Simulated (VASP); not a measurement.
Here is the system:

```
CELL_PARAMETERS angstrom
      7.14656     0.00000     0.00000
      0.00000     7.14656     0.00000
      0.00000     0.00000     7.14656
ATOMIC_POSITIONS crystal
  C  0.50000 0.00000 0.00000
  C  0.62500 0.12500 0.12500
  C  0.75000 0.25000 0.00000
  C  0.87500 0.37500 0.12500
  C  0.75000 0.00000 0.25000
  C  0.87500 0.12500 0.37500
  C  0.00000 0.00000 0.00000
  C  0.12500 0.12500 0.12500
  C  0.25000 0.25000 0.00000
  C  0.37792 0.38136 0.12643
  C  0.50000 0.50000 0.00000
  C  0.62216 0.62562 0.13149
  C  0.75000 0.75000 0.00000
  C  0.87500 0.87500 0.12500
  C  0.25000 0.00000 0.25000
  C  0.37227 0.11994 0.38166
  C  0.49311 0.25553 0.24796
  C  0.63099 0.37361 0.37456
  C  0.74926 0.50572 0.25200
  C  0.87135 0.62747 0.37401
  C  0.50000 0.00000 0.50000
  C  0.62951 0.12693 0.63197
  C  0.75038 0.24643 0.49339
  C  0.87767 0.37215 0.62879
  C  0.75000 0.00000 0.75000
  C  0.87500 0.12500 0.87500
  C  0.00000 0.50000 0.00000
  C  0.12500 0.62500 0.12500
  C  0.25000 0.75000 0.00000
  C  0.37500 0.87500 0.12500
  C  0.00000 0.25000 0.25000
  C  0.12125 0.37912 0.37263
  C  0.24337 0.50652 0.25628
  C  0.38028 0.62782 0.37044
  C  0.50427 0.74842 0.25296
  C  0.62205 0.86934 0.37734
  C  0.00000 0.00000 0.50000
  C  0.12500 0.12500 0.62500
  C  0.24954 0.24481 0.50059
  C  0.37053 0.37374 0.62714
  C  0.61866 0.62441 0.61959
  C  0.75234 0.74523 0.50370
  C  0.87500 0.87500 0.62500
  C  0.25000 0.00000 0.75000
  C  0.37500 0.12500 0.87500
  C  0.50191 0.24640 0.75389
  C  0.61898 0.37874 0.87410
  C  0.75656 0.50381 0.74771
  C  0.87500 0.62500 0.87500
  C  0.00000 0.75000 0.25000
  C  0.12500 0.87500 0.37500
  C  0.00000 0.50000 0.50000
  C  0.13073 0.61865 0.62588
  C  0.25610 0.74468 0.49990
  C  0.37822 0.88047 0.61810
  C  0.00000 0.25000 0.75000
  C  0.12500 0.37500 0.87500
  C  0.24743 0.50185 0.74599
  C  0.37523 0.62668 0.87109
  C  0.49859 0.75340 0.74782
  C  0.62500 0.87500 0.87500
  C  0.00000 0.75000 0.75000
  C  0.12500 0.87500 0.87500
  B  0.49418 0.50123 0.50318
```
Cell charge +1.

Calculation: PBE GGA, VASP's PBE PAW potentials (set 64) (plane waves; VASP). Run with PREC = Normal, LREAL = Auto, ISYM = 0, NELECT = 254.0, EDIFF = 1E-5, 400 eV cut-off, 1×1×1 Γ-centred mesh, Gaussian smearing of 0.050 eV, potentials C B.

The cell is charged, with a uniform compensating background. The supercell is sampled at Γ alone, which is coarse: total energies, pressure and levels can be off, energies of defects by several tenths of an eV.

Question: The ions are relaxed. Predict the relaxed structure.

Answer: 
```
CELL_PARAMETERS angstrom
      7.14656     0.00000     0.00000
      0.00000     7.14656     0.00000
      0.00000     0.00000     7.14656
ATOMIC_POSITIONS crystal
  C  0.49855 0.00133 0.00133
  C  0.62635 0.12331 0.12334
  C  0.74892 0.25116 0.00097
  C  0.87677 0.37371 0.12332
  C  0.74892 0.00097 0.25117
  C  0.87679 0.12326 0.37374
  C  0.99909 0.00104 0.00100
  C  0.12602 0.12428 0.12428
  C  0.24912 0.25107 0.00127
  C  0.37580 0.37461 0.12433
  C  0.49911 0.50101 0.00107
  C  0.62547 0.62430 0.12433
  C  0.74906 0.75100 0.00129
  C  0.87584 0.87411 0.12429
  C  0.24915 0.00130 0.25106
  C  0.37580 0.12432 0.37466
  C  0.49939 0.25158 0.25159
  C  0.63077 0.36928 0.36931
  C  0.74852 0.50071 0.25155
  C  0.87578 0.62427 0.37460
  C  0.49912 0.00105 0.50098
  C  0.62546 0.12428 0.62427
  C  0.74848 0.25157 0.50074
  C  0.87577 0.37462 0.62427
  C  0.74905 0.00128 0.75093
  C  0.87583 0.12428 0.87405
  C  0.99875 0.50150 0.00131
  C  0.12515 0.62390 0.12331
  C  0.24898 0.75110 0.00080
  C  0.37616 0.87493 0.12333
  C  0.99909 0.25115 0.25117
  C  0.12594 0.37463 0.37465
  C  0.24792 0.50247 0.25023
  C  0.37335 0.62669 0.36944
  C  0.49758 0.75214 0.25024
  C  0.62543 0.87412 0.37464
  C  0.99878 0.00127 0.50152
  C  0.12515 0.12328 0.62394
  C  0.24795 0.25024 0.50251
  C  0.37333 0.36943 0.62674
  C  0.63063 0.62673 0.62674
  C  0.74982 0.75210 0.50246
  C  0.87675 0.87489 0.62393
  C  0.24899 0.00079 0.75109
  C  0.37616 0.12331 0.87493
  C  0.49758 0.25024 0.75210
  C  0.62542 0.37463 0.87413
  C  0.74980 0.50249 0.75213
  C  0.87676 0.62390 0.87492
  C  0.99882 0.75094 0.25105
  C  0.12576 0.87433 0.37405
  C  0.99902 0.50096 0.50097
  C  0.12636 0.62405 0.62405
  C  0.24829 0.75180 0.50070
  C  0.37603 0.87370 0.62407
  C  0.99879 0.25104 0.75092
  C  0.12572 0.37402 0.87435
  C  0.24829 0.50072 0.75180
  C  0.37605 0.62406 0.87374
  C  0.49939 0.75181 0.75183
  C  0.62606 0.87436 0.87437
  C  0.99928 0.75107 0.75109
  C  0.12604 0.87405 0.87407
  B  0.49654 0.50352 0.50348
```
Cell charge +1.

Question: How much energy does the relaxation gain?

Answer: The energy (σ→0) changes by -33.6 meV/atom, in 14 ionic steps.

The cell is a supercell with a defect, built from C (diamond): B_C, charge +1. The run is not spin-polarised, so no state with unpaired spins was tried.
